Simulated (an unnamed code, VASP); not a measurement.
# Cross-check of Te2W between VASP and the unnamed code, part 2 of 2

One calculation is typed for both programs; each brings its own data sets. How far apart do they land? The cell is taken from a series of runs on this material, whose earlier steps may have relaxed, scaled, displaced or heated it; both programs get it as it stands.

VASP 6.6.1 and the unnamed code.

So far: Starting point; the unnamed code: zone-centre phonons, LDA.

## 3. VASP: zone-centre phonons, LDA

Level of this step: LDA, no spin polarisation; plane waves and PAW (W, Te) (VASP).

The same cell, functional (in two slightly different forms), mesh and smearing now go to VASP, with its own data sets.

Lines of VASP's logs that name or quote its potential files are left out.

Input file INCAR:

```
SYSTEM = Te2W
PREC = Accurate
ENCUT = 600
EDIFF = 1E-08
NELM = 120
ISMEAR = 1
SIGMA = 0.2
LREAL = .FALSE.
ALGO = Normal
GGA = PW92
NBANDS = 15
LASPH = .TRUE.
LORBIT = 11
LWAVE = .FALSE.
LCHARG = .FALSE.
ISIF = 2
IBRION = 8
GGA_COMPAT = .FALSE.
NELMDL = -8
KPAR = 2
```

Input file POSCAR:

```
Te2W
1.0
    3.3460981392      0.0000000000      0.0000000000
   -1.6730490696      2.8978059921      0.0000000000
    0.0000000000      0.0000000000     30.4240000000
W Te
1 2
Direct
    0.0000000000      0.0000000000      0.3286878780
    0.3333333333      0.6666666667      0.3907796743
    0.6666666667      0.3333333333      0.2665960817
```

Input file KPOINTS:

```
Automatic mesh
0
Gamma
15 15 1
0 0 0
```

PAW data sets: W and Te (LDA family, release 64).

Command:

```bash
mpirun -np 2 vasp_std
```

Numbers of over 12 decimals in the logs are rounded to 6 here.

Output:

```text
[banner, memory and clock lines left out]
running    2 mpi-ranks, on    1 nodes
 distrk:  each k-point on    1 cores,    2 groups
 distr:  one band on    1 cores,    1 groups

 POSCAR found type information on POSCAR W Te
 POSCAR found :  2 types and       3 ions
|                                                                             |
|               ----> ADVICE to this user running VASP <----                  |
|                                                                             |
|     You enforced a specific xc type in the INCAR file but a different       |
|     [... a line on the potential file left out ...]
|     I HOPE YOU KNOW WHAT YOU ARE DOING!                                     |
|                                                                             |

 LDA part: xc-table for (Slater(with rela. corr.)+PW92), standard interpolation
 POSCAR, INCAR and KPOINTS ok, starting setup
 FFT: planning ... GRIDC
 FFT: planning ... GRID_SOFT
 FFT: planning ... GRID
 WAVECAR not read
 entering main loop
       N       E                     dE             d eps       ncg     rms          rms(c)
DAV:   1     0.125040806807E+03    0.12504E+03   -0.57429E+03   810   0.925E+02
DAV:   2    -0.780687284863E+01   -0.13285E+03   -0.12459E+03  1421   0.148E+02
DAV:   3    -0.216692364377E+02   -0.13862E+02   -0.13677E+02  1118   0.580E+01
DAV:   4    -0.220567254093E+02   -0.38749E+00   -0.38658E+00  1119   0.126E+01
DAV:   5    -0.220680991427E+02   -0.11374E-01   -0.11369E-01  1245   0.205E+00
DAV:   6    -0.220682492741E+02   -0.15013E-03   -0.15013E-03  1114   0.207E-01
DAV:   7    -0.220682566444E+02   -0.73703E-05   -0.73701E-05  1309   0.378E-02
DAV:   8    -0.220682567618E+02   -0.11738E-06   -0.11732E-06  1136   0.390E-03    0.210E+01
DAV:   9    -0.215483277497E+02    0.51993E+00   -0.10585E+00  1048   0.580E+00    0.966E+00
DAV:  10    -0.214339630184E+02    0.11436E+00   -0.89271E-01   978   0.566E+00    0.293E+00
DAV:  11    -0.213596863937E+02    0.74277E-01   -0.19223E-01   943   0.316E+00    0.105E+00
DAV:  12    -0.213587759007E+02    0.91049E-03   -0.46557E-02  1055   0.122E+00    0.770E-01
DAV:  13    -0.213570237427E+02    0.17522E-02   -0.70173E-03  1041   0.543E-01    0.205E-01
DAV:  14    -0.213571025886E+02   -0.78846E-04   -0.93540E-04  1006   0.198E-01    0.846E-02
[...]
DAV:  24    -0.213581500806E+02   -0.28340E-05   -0.10146E-07  1055   0.153E-03    0.142E-03
DAV:  25    -0.213581517532E+02   -0.16726E-05   -0.28019E-08   857   0.687E-04    0.455E-04
DAV:  26    -0.213581527486E+02   -0.99534E-06   -0.15892E-08   883   0.571E-04    0.442E-04
DAV:  27    -0.213581534364E+02   -0.68786E-06   -0.16970E-08   835   0.559E-04    0.579E-04
DAV:  28    -0.213581535361E+02   -0.99666E-07   -0.13580E-09   818   0.344E-04    0.309E-04
DAV:  29    -0.213581535624E+02   -0.26282E-07   -0.11643E-10   790   0.151E-04    0.140E-04
DAV:  30    -0.213581536073E+02   -0.44980E-07    0.19439E-10   664   0.991E-05    0.877E-05
DAV:  31    -0.213581536114E+02   -0.40963E-08    0.64148E-10   720   0.563E-05
   1 F= -.21358154E+02 E0= -.21360484E+02  d E =0.699254E-02
 Linear response reoptimize wavefunctions to high precision
DAV:   1    -0.213581536169E+02   -0.54301E-08    0.73738E-10   727   0.306E-05
DAV:   2    -0.213581536169E+02   -0.27285E-10    0.77153E-10   713   0.148E-05
 Linear response DOF=           4
 Linear response progress:
  Degree of freedom:   1/  4
       N       E                     dE             d eps       ncg     rms          rms(c)
RMM:   1    -0.119051353290E+00   -0.11905E+00   -0.96157E-02  3187   0.173E+00
RMM:   2    -0.116964852415E+00    0.20865E-02   -0.24139E-03  2949   0.255E-01    0.104E-01
RMM:   3    -0.116670540228E+00    0.29431E-03   -0.16861E-04  3087   0.703E-02    0.596E-02
RMM:   4    -0.116605689936E+00    0.64850E-04   -0.18717E-04  2997   0.779E-02    0.838E-03
RMM:   5    -0.116632256661E+00   -0.26567E-04   -0.22295E-06  3330   0.993E-03    0.292E-03
RMM:   6    -0.116640266073E+00   -0.80094E-05   -0.16690E-07  3390   0.240E-03    0.712E-04
RMM:   7    -0.116639486116E+00    0.77996E-06    0.39134E-08  3427   0.728E-04    0.450E-04
RMM:   8    -0.116637823446E+00    0.16627E-05    0.11994E-07  3461   0.310E-04    0.118E-04
RMM:   9    -0.116637538840E+00    0.28461E-06    0.23111E-08  3536   0.951E-05    0.353E-05
RMM:  10    -0.116637609175E+00   -0.70335E-07    0.35587E-09  3493   0.330E-05    0.980E-06
RMM:  11    -0.116637636643E+00   -0.27468E-07   -0.47140E-09  3610   0.129E-05    0.239E-06
RMM:  12    -0.116637638012E+00   -0.13689E-08    0.16207E-09  3465   0.406E-06    0.855E-07
 first order change of Fermi-energy  -0.56242E-03
 force on displaced ion       1 direction 1 :  -9.759   0.000   0.000
 Linear response progress:
  Degree of freedom:   2/  4
       N       E                     dE             d eps       ncg     rms          rms(c)
RMM:   1    -0.165594785240E+00   -0.16559E+00   -0.13224E-01  1514   0.189E+00
RMM:   2    -0.156190560291E+00    0.94042E-02   -0.53776E-03  1250   0.409E-01    0.180E-01
RMM:   3    -0.155871090896E+00    0.31947E-03   -0.46761E-04  1370   0.113E-01    0.985E-02
RMM:   4    -0.155955418475E+00   -0.84328E-04   -0.21234E-04  1341   0.761E-02    0.345E-02
RMM:   5    -0.156019968162E+00   -0.64550E-04   -0.42556E-05  1375   0.298E-02    0.167E-02
RMM:   6    -0.156084339993E+00   -0.64372E-04   -0.39968E-06  1362   0.127E-02    0.401E-03
RMM:   7    -0.156080300523E+00    0.40395E-05   -0.20573E-07  1417   0.313E-03    0.106E-03
RMM:   8    -0.156080558733E+00   -0.25821E-06   -0.22632E-08  1434   0.938E-04    0.567E-04
RMM:   9    -0.156080720941E+00   -0.16221E-06   -0.50199E-09  1415   0.453E-04    0.180E-04
RMM:  10    -0.156080608852E+00    0.11209E-06   -0.78976E-09  1446   0.218E-04    0.601E-05
RMM:  11    -0.156080645036E+00   -0.36184E-07   -0.12099E-08  1476   0.916E-05    0.281E-05
RMM:  12    -0.156080704751E+00   -0.59716E-07   -0.47226E-08  1456   0.110E-04    0.224E-05
RMM:  13    -0.156080713401E+00   -0.86492E-08   -0.68659E-08  1510   0.534E-05    0.818E-06
 first order change of Fermi-energy   0.29855E-04
 force on displaced ion       1 direction 3 :  -0.000   0.000 -18.400
 Linear response progress:
  Degree of freedom:   3/  4
       N       E                     dE             d eps       ncg     rms          rms(c)
RMM:   1    -0.365015121004E-01   -0.36502E-01    0.10162E-02  8017   0.102E+00
RMM:   2    -0.358800214678E-01    0.62149E-03   -0.13319E-03  5619   0.244E-01    0.664E-02
RMM:   3    -0.358825743644E-01   -0.25529E-05   -0.72942E-05  5662   0.520E-02    0.384E-02
RMM:   4    -0.358854270873E-01   -0.28527E-05   -0.14712E-05  5776   0.203E-02    0.127E-02
RMM:   5    -0.358858678070E-01   -0.44072E-06   -0.18933E-06  6028   0.658E-03    0.230E-03
RMM:   6    -0.358772548644E-01    0.86129E-05   -0.10448E-07  5839   0.301E-03    0.486E-04
RMM:   7    -0.358771875925E-01    0.67272E-07   -0.18128E-08  6292   0.548E-04    0.401E-04
RMM:   8    -0.358770521931E-01    0.13540E-06    0.31176E-08  6208   0.177E-04    0.132E-04
RMM:   9    -0.358770025498E-01    0.49643E-07    0.36526E-08  6145   0.765E-05    0.372E-05
RMM:  10    -0.358769824816E-01    0.20068E-07    0.83799E-09  6409   0.234E-05    0.151E-05
RMM:  11    -0.358769743932E-01    0.80884E-08   -0.49105E-09  6235   0.723E-06    0.708E-06
 first order change of Fermi-energy   0.79606E-04
 force on displaced ion       2 direction 1 :  -5.739   0.000  -0.001
 Linear response progress:
  Degree of freedom:   4/  4
       N       E                     dE             d eps       ncg     rms          rms(c)
RMM:   1    -0.944230717914E-01   -0.94423E-01    0.59255E-02  1900   0.121E+00
RMM:   2    -0.934010376631E-01    0.10220E-02   -0.29477E-03  1298   0.336E-01    0.216E-01
RMM:   3    -0.932183983591E-01    0.18264E-03   -0.68881E-04  1347   0.142E-01    0.182E-01
RMM:   4    -0.932081060420E-01    0.10292E-04   -0.30523E-04  1343   0.760E-02    0.806E-02
RMM:   5    -0.931560974927E-01    0.52009E-04   -0.10457E-04  1350   0.535E-02    0.158E-02
RMM:   6    -0.931502931834E-01    0.58043E-05   -0.40148E-06  1431   0.118E-02    0.732E-03
RMM:   7    -0.931466463891E-01    0.36468E-05   -0.15007E-06  1377   0.623E-03    0.317E-03
RMM:   8    -0.931478290376E-01   -0.11826E-05   -0.13704E-07  1435   0.153E-03    0.203E-03
RMM:   9    -0.931497905792E-01   -0.19615E-05   -0.25759E-08  1404   0.934E-04    0.826E-04
RMM:  10    -0.931514142652E-01   -0.16237E-05   -0.38712E-08  1419   0.427E-04    0.313E-04
RMM:  11    -0.931534228816E-01   -0.20086E-05   -0.14688E-07  1408   0.463E-04    0.163E-04
RMM:  12    -0.931538810335E-01   -0.45815E-06   -0.29836E-07  1503   0.170E-04    0.691E-05
RMM:  13    -0.931555889195E-01   -0.17079E-05   -0.47981E-09  1521   0.415E-04    0.873E-05
RMM:  14    -0.931555841444E-01    0.47751E-08   -0.42636E-08  1539   0.128E-04    0.304E-05
 first order change of Fermi-energy  -0.51750E+00
 force on displaced ion       2 direction 3 :   0.000   0.000 -11.828
 Linear response finished
```

OUTCAR, selected parts (step 3):

```text
ion  position               nearest neighbor table
   1  0.000  0.000  0.329-   3 2.70   2 2.70   3 2.70   2 2.70   3 2.70   2 2.70
   2  0.333  0.667  0.391-   1 2.70   1 2.70   1 2.70
   3  0.667  0.333  0.267-   1 2.70   1 2.70   1 2.70

  LATTYP: Found a hexagonal cell.
 ALAT       =     3.3460981392
 C/A-ratio  =     9.0923812555

 Subroutine GETGRP returns: Found 12 space group operations
 (whereof  6 operations were pure point group operations)

The static configuration has the point symmetry C_3v.
 The point group associated with its full space group is D_3d.

 Found     27 irreducible k-points:

   k-points           NKPTS =     27   k-points in BZ     NKDIM =     27   number of bands    NBANDS=     15

   dimension x,y,z NGX =    28 NGY =   28 NGZ =  250
   dimension x,y,z NGXF=    56 NGYF=   56 NGZF=  500

   ENCUT  =  600.0 eV  44.10 Ry    6.64 a.u.   6.68  6.68 60.76*2*pi/ulx,y,z

   NELECT =      18.0000    total number of electrons

 k-points in reciprocal lattice and weights: Automatic mesh
   0.00000000  0.00000000  0.00000000       0.004
   0.06666667 -0.00000000  0.00000000       0.027
   0.13333333 -0.00000000  0.00000000       0.027
   0.20000000 -0.00000000  0.00000000       0.027
   0.26666667 -0.00000000  0.00000000       0.027
   0.33333333 -0.00000000  0.00000000       0.027
   0.40000000 -0.00000000  0.00000000       0.027
   0.46666667 -0.00000000  0.00000000       0.027
   0.06666667  0.06666667  0.00000000       0.027
[...]
0.33333333  0.26666667  0.00000000       0.053
   0.33333333  0.33333333  0.00000000       0.009

 average (electrostatic) potential at core
       1 -47.5524       2 -96.8620       3 -96.8620

  Total        1.3539220      1.3539220     -0.0858388      0.0000000     -0.0000000     -0.0000000
  in kB        7.3532602      7.3532602     -0.4661974      0.0000000     -0.0000000     -0.0000000
  external PRESSURE =       4.7467743 kB  Pullay stress =       0.0000000 kB

  energy-cutoff  :      600.00
  volume of cell :      295.00
      direct lattice vectors                 reciprocal lattice vectors
     3.346098139  0.000000000  0.000000000     0.298855550  0.172544332  0.000000000
    -1.673049070  2.897805992  0.000000000     0.000000000  0.345088665  0.000000000
     0.000000000  0.000000000 30.424000000     0.000000000  0.000000000  0.032868788

 POSITION                                       TOTAL-FORCE (eV/Angst)
 -----------------------------------------------------------------------------------
      0.00000      0.00000     10.00000         0.000000      0.000000      0.000000
     -0.00000      1.93187     11.88908         0.000000     -0.000000     -0.021295
      1.67305      0.96594      8.11092        -0.000000     -0.000000      0.021295
 -----------------------------------------------------------------------------------
    total drift:                               -0.000000     -0.000000      0.000002

 Eigenvectors and eigenvalues of the dynamical matrix
 ----------------------------------------------------

   1 f  =    6.486145 THz    40.753652 2PiTHz  216.354514 cm-1    26.824529 meV
             X         Y         Z           dx          dy          dz
      0.000000  0.000000 10.000000    -0.000000    0.000000   -0.762496
     -0.000000  1.931871 11.889081    -0.000000    0.000000    0.457493
      1.673049  0.965935  8.110919     0.000000    0.000000    0.457493

   2 f  =    5.262878 THz    33.067636 2PiTHz  175.550702 cm-1    21.765503 meV
             X         Y         Z           dx          dy          dz
      0.000000  0.000000 10.000000     0.000000    0.000000    0.000000
     -0.000000  1.931871 11.889081     0.000000    0.000000   -0.707107
      1.673049  0.965935  8.110919     0.000000    0.000000    0.707107

   3 f  =    4.725002 THz    29.688062 2PiTHz  157.609094 cm-1    19.541028 meV
             X         Y         Z           dx          dy          dz
      0.000000  0.000000 10.000000    -0.762298   -0.000042   -0.000000
     -0.000000  1.931871 11.889081     0.457658    0.000025    0.000000
      1.673049  0.965935  8.110919     0.457658    0.000025    0.000000

   4 f  =    4.725002 THz    29.688062 2PiTHz  157.609094 cm-1    19.541028 meV
             X         Y         Z           dx          dy          dz
      0.000000  0.000000 10.000000     0.000042   -0.762298    0.000000
     -0.000000  1.931871 11.889081    -0.000025    0.457658   -0.000000
      1.673049  0.965935  8.110919    -0.000025    0.457658    0.000000

   5 f  =    3.554116 THz    22.331167 2PiTHz  118.552537 cm-1    14.698635 meV
             X         Y         Z           dx          dy          dz
      0.000000  0.000000 10.000000    -0.000000   -0.000000    0.000000
     -0.000000  1.931871 11.889081     0.707107    0.000022   -0.000000
      1.673049  0.965935  8.110919    -0.707107   -0.000022    0.000000

   6 f  =    3.554116 THz    22.331167 2PiTHz  118.552537 cm-1    14.698635 meV
             X         Y         Z           dx          dy          dz
      0.000000  0.000000 10.000000    -0.000000   -0.000000    0.000000
     -0.000000  1.931871 11.889081    -0.000022    0.707107    0.000000
      1.673049  0.965935  8.110919     0.000022   -0.707107    0.000000

   7 f/i=    0.000748 THz     0.004697 2PiTHz    0.024936 cm-1     0.003092 meV
             X         Y         Z           dx          dy          dz
      0.000000  0.000000 10.000000    -0.645870    0.041863    0.000000
     -0.000000  1.931871 11.889081    -0.537898    0.034865   -0.000000
      1.673049  0.965935  8.110919    -0.537898    0.034865    0.000000

   8 f/i=    0.000748 THz     0.004697 2PiTHz    0.024936 cm-1     0.003092 meV
             X         Y         Z           dx          dy          dz
      0.000000  0.000000 10.000000     0.041863    0.645870   -0.000000
     -0.000000  1.931871 11.889081     0.034865    0.537898   -0.000000
      1.673049  0.965935  8.110919     0.034865    0.537898    0.000000

   9 f/i=    0.000959 THz     0.006023 2PiTHz    0.031976 cm-1     0.003965 meV
             X         Y         Z           dx          dy          dz
      0.000000  0.000000 10.000000     0.000000    0.000000   -0.646992
     -0.000000  1.931871 11.889081     0.000000    0.000000   -0.539166
      1.673049  0.965935  8.110919     0.000000    0.000000   -0.539166

 ELASTIC MODULI CONTR FROM IONIC RELAXATION (kBar)
 Direction    XX          YY          ZZ          XY          YZ          ZX
 --------------------------------------------------------------------------------
 XX        -118.4399    -60.3582   -223.9628      0.0000     83.2255     -0.0000
 YY         -60.3582   -118.4399   -223.9628     -0.0000    -83.2255      0.0000
 ZZ        -223.9628   -223.9628   -561.0723      0.0000      0.0000     -0.0000
 XY           0.0000     -0.0000      0.0000    -29.0409     -0.0000     79.0780
 YZ          83.2255    -83.2255      0.0000     -0.0000   -238.5081      0.0000
 ZX          -0.0000      0.0000     -0.0000     79.0780      0.0000   -215.3287
 --------------------------------------------------------------------------------
```

This run has no spin polarisation, so a moment on W, if there is one, isn't seen.

## 4. Comparison

Known differences besides the potentials themselves: the unnamed code cuts the interaction across the vacuum, VASP repeats the sheet without a dipole correction; the data sets hold 46 valence electrons in the unnamed code (on its PAW soft_1 files) and 18 in VASP; the cutoff is 420 eV in the unnamed code and 600 eV in VASP; VASP's log shows a relativistic correction to its local exchange, the unnamed code's none. Total energies have different zeros and are not compared.

The two programs side by side:

```
                  quantity  unnamed  VASP  difference
optical mode 1 to 2 (cm⁻¹)   118.7  118.6     +0.13 %
optical mode 3 to 4 (cm⁻¹)   158.2  157.6     +0.41 %
     optical mode 5 (cm⁻¹)   174.2  175.6     -0.77 %
     optical mode 6 (cm⁻¹)   217.4  216.4     +0.49 %
```

Modes are paired by rising frequency, not by their patterns, so a pair may set unlike modes beside each other; they are those without the splitting of longitudinal modes. Where the cell holds vacuum, a pressure given here is an average over it and none of the material.

## 5. Summary of results

```json
{"r.m.s. difference of the optical zone-centre modes, each program's sorted by frequency (zone-centre phonons, LDA)": "0.80 cm⁻¹", "difference in optical mode 5 (zone-centre phonons, LDA)": "-0.8 %"}
```

**Reading.** The r.m.s. difference of the optical zone-centre modes, each program's sorted by frequency is 0.80 cm⁻¹ (zone-centre phonons, LDA). The data sets hold unlike numbers of valence electrons (46 in the unnamed code and 18 in VASP), so part of the differences may come from the potentials. Among the rows given in per cent, the largest difference of the zone-centre phonons, LDA pair is in optical mode 5, -0.8 %. Such differences can come from data sets, numerical settings and the points named under the comparisons, not from the functional's error against experiment.

[Lines on the potential files, build, host, timing and source positions are cut from VASP's logs without a mark.]

[Logs are printed without paths, hosts, clocks, repeated set-up lines and the standing remarks that a program may print on its own settings, such as how far it seeks lower states.]

[Hosts, paths, dates, database ids (printed as entryN), source tags and the programs' standing remarks are cut or masked in the printed files.]

[VASP runs that did not converge can be left out without a line of their own.]
